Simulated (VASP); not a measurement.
All values below come from HSE06 screened hybrid, VASP's PBE PAW potentials (set 64) (plane waves; VASP).

Input for VASP

**INCAR**
```
GGA  =  PE   ! PBE
NELM  =  50   ! most electronic steps
LHFCALC  =  .True.
ENCUT  =  400
ISIF  =  0
PREC  =  Normal
SYSTEM  =  Al35CN36
ALGO  =  Normal   ! blocked Davidson
PRECFOCK  =  Fast
LCHARG  =  .False.
LREAL  =  Auto   ! projection in real space or not
ISYM  =  0
LASPH  =  .True.   ! aspherical one-centre terms
SIGMA  =  0.05   ! width (eV)
AEXX  =  0.25
HFSCREEN  =  0.2   ! 1/Angstrom
NELECT  =  290.0
EDIFF  =  1E-5
NELMIN  =  4
ISMEAR  =  0   ! Gaussian
LWAVE  =  .False.
```

File KPOINTS:
```
kpoints
0
G
 1 1 1
```

### POSCAR
```
Al35CN36
1
    4.6932676572    -8.1289780182     0.0000000000
    4.6932676572     8.1289780182     0.0000000000
    0.0000000000     0.0000000000    10.0192026154
Al N C
35 36 1
Direct
  0.2227121691   0.1118346932   0.2486799919
  0.1136750613   0.2235378556   0.9950814720
  0.2259515019   0.1139884858   0.7477696635
  0.1043305252   0.2183081629   0.4957125015
  0.2116434395   0.4372299455   0.2486112360
  0.1130323188   0.5571207744   0.9952633186
  0.2288793601   0.4491627129   0.7381487369
  0.1041985353   0.5506230496   0.4963888451
  0.2217675703   0.7752658874   0.2497930332
  0.1142613880   0.8909748545   0.0003383378
  0.2256806188   0.7805642568   0.7499808730
  0.1133718441   0.8898780240   0.4983697532
  0.5558841083   0.1099690995   0.2527028589
  0.4468163133   0.2255658667   0.9995777215
  0.5588785085   0.1154114690   0.7502287259
  0.4462114584   0.2268239755   0.4986419749
  0.5544210402   0.4442521294   0.2564217984
  0.4451858727   0.5562301928   0.0013626069
  0.5618791782   0.4506787572   0.7447124389
  0.5494779803   0.7648883578   0.2590091377
  0.4473521696   0.8899693425   0.0037314686
  0.5652759538   0.7875891861   0.7526126046
  0.4423653780   0.8828570336   0.5044726678
  0.8889290339   0.1105419499   0.2525900905
  0.7798115463   0.2239045939   0.0004221997
  0.8937603028   0.1160235654   0.7492125635
  0.7777193291   0.2215954010   0.4974524306
  0.8897427507   0.4443427679   0.2512323991
  0.7787961095   0.5570321621   0.9994402232
  0.8921500985   0.4469908376   0.7479021616
  0.7755287705   0.5564118449   0.5002759010
  0.8891573558   0.7765727649   0.2504024700
  0.7789609028   0.8900463944   0.0034833458
  0.8941359317   0.7815636539   0.7521284993
  0.7755617176   0.8817293574   0.5053960535
  0.2226235344   0.1117535985   0.4401883413
  0.1081741597   0.2154616055   0.1834185060
  0.2254406682   0.1125076707   0.9386445466
  0.1152590829   0.2249940332   0.6887170768
  0.1581607085   0.4116358751   0.4215743076
  0.1095306957   0.5574476407   0.1835349620
  0.2271710358   0.4475049420   0.9328638969
  0.1147263599   0.5591329928   0.6897015206
  0.2225519775   0.7759797714   0.4413850596
  0.1125709426   0.8888496890   0.1913778334
  0.2263527563   0.7810110756   0.9408475277
  0.1152092488   0.8916359155   0.6904965334
  0.5526923412   0.1045652489   0.4433927688
  0.4456207116   0.2220113253   0.1912722344
  0.5572599932   0.1125519639   0.9426599650
  0.4481692350   0.2269229641   0.6911950098
  0.5608020304   0.4451432465   0.4438343439
  0.4384504598   0.5490979746   0.1917134660
  0.5565663790   0.4478097188   0.9371575944
  0.4608002950   0.5729841169   0.6755669613
  0.5442801445   0.7495621528   0.4630351323
  0.4466575165   0.8853166206   0.1970685434
  0.5575032063   0.7790216022   0.9427677963
  0.4483151885   0.8924429365   0.6944435734
  0.8754944729   0.0966327503   0.4422962277
  0.7777758106   0.2215343405   0.1916111639
  0.8898760426   0.1120688785   0.9404742699
  0.7807135848   0.2248045215   0.6904020284
  0.8800966151   0.4444326924   0.4414976872
  0.7767338147   0.5551461425   0.1897219808
  0.8896429908   0.4454556231   0.9388872304
  0.7836415955   0.5610824862   0.6923436725
  0.8908383914   0.7783230763   0.4418476600
  0.7726219702   0.8841931594   0.1958371229
  0.8917921928   0.7806554658   0.9431689718
  0.7851266918   0.8936512603   0.6949870715
  0.4502450125   0.5780775159   0.5244573079
```

POTCAR, in this order: Al N C (PBE.64 set). Program: vasp_gam. Read from the step before: WAVECAR.

What VASP printed:

**OSZICAR**
```
       N       E                     dE             d eps       ncg     rms          rms(c)
DAV:   1    -0.614771383888E+03   -0.61477E+03   -0.18039E+01   442   0.863E+00    0.495E+01
DAV:   2    -0.614896120283E+03   -0.12474E+00   -0.38255E-01   440   0.148E+00    0.337E+01
DAV:   3    -0.614873991830E+03    0.22128E-01   -0.23288E-02   416   0.413E-01    0.208E+01
DAV:   4    -0.614865514331E+03    0.84775E-02   -0.63925E-03   416   0.190E-01    0.123E+01
DAV:   5    -0.614862648246E+03    0.28661E-02   -0.18263E-03   416   0.956E-02    0.722E+00
DAV:   6    -0.614861767356E+03    0.88089E-03   -0.60563E-04   408   0.532E-02    0.419E+00
DAV:   7    -0.614861472952E+03    0.29440E-03   -0.13231E-04   402   0.316E-02    0.242E+00
DAV:   8    -0.614861379759E+03    0.93193E-04   -0.61735E-05   416   0.222E-02    0.138E+00
DAV:   9    -0.614861352495E+03    0.27265E-04   -0.17101E-05   272   0.134E-02    0.803E-01
DAV:  10    -0.614861345624E+03    0.68705E-05   -0.95681E-06   218   0.953E-03
   1 F= -.61486135E+03 E0= -.61486135E+03  d E =-.904822E-11
```

**OUTCAR**
```
------------------------ aborting loop because EDIFF is reached ----------------------------------------
  volume of cell :      764.49
      direct lattice vectors                 reciprocal lattice vectors
     4.693267657 -8.128978018  0.000000000     0.106535582 -0.061508347  0.000000000
     4.693267657  8.128978018  0.000000000     0.106535582  0.061508347  0.000000000
     0.000000000  0.000000000 10.019202615     0.000000000  0.000000000  0.099808342
  FREE ENERGIE OF THE ION-ELECTRON SYSTEM (eV)
  ---------------------------------------------------
  free  energy   TOTEN  =      -614.8613456240 eV

  energy  without entropy=     -614.8613456240  energy(sigma->0) =     -614.86134562

  exchange ACFDT corr.  =         0.00000000  see jH, gK, PRB 81, 115126
```
(Selected blocks of OUTCAR.)

This is a single-point run: the electronic loop converged, and the atoms were held fixed, not relaxed with HSE06.  The cell is charged, with a uniform compensating background. The supercell is sampled at Γ alone, which is coarse: total energies, pressure and levels can be off, energies of defects by several tenths of an eV.

The cell is a supercell with a defect, built from AlN (wurtzite): C_Al, charge -1. The cell's shape comes from a PBE relaxation. The run is not spin-polarised, so no state with unpaired spins was tried.
